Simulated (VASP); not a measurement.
# CaBrCl: single point with PBE

The system is CaBrCl, a sheet with vacuum.

```
Ca Br Cl
1.0
     4.20494    0.00000    0.00000
    -2.10247    3.64158    0.00000
     0.00000    0.00000   29.26680
Ca Br Cl
1 1 1
Direct
  0.00000 0.00000 0.29450
  0.33333 0.66667 0.23963
  0.66667 0.33333 0.34085
```

The cell was built by a generator and needn't be a form met in nature.

```yaml
Program: VASP 6.6.1
Task: single point
Functional: PBE
Potentials_or_basis: VASP PAW PBE potentials, release 64 (Ca_sv, Br, Cl)
Cutoff: 520 eV
k_mesh: 6 × 6 × 1
Occupations: gaussian, width 0.02 eV
Spin: no spin polarisation
```

| Item | Value |
| --- | --- |
| Largest force | 0.016 eV/Å |
| Band gap on the k mesh | 5.21 eV, indirect (least direct gap 5.45 eV) |
| Ionisation potential of the upper face | 7.51 eV |

Forces on the atoms (eV/Å):
```
Ca   0.000  0.000 -0.001
Br   0.000  0.000 -0.015
Cl   0.000  0.000  0.016
```

Levels at points of the mesh, in eV from the valence-band top:
| k point | band 10 | band 11 | band 12 | band 13 | band 14 | band 15 |
| --- | --- | --- | --- | --- | --- | --- |
| (0.00, 0.00, 0.00) | -0.27 | 0.00 | 0.00 | 5.45 | 5.88 | 5.88 |
| (0.50, 0.00, 0.00) | -0.81 | -0.40 | -0.38 | 5.21 | 6.66 | 6.91 |

It took 95 s on 1 thread of Intel(R) Xeon(R) Platinum 8559C (Emerald Rapids), with other jobs on the host, peak memory 0.54 GiB.
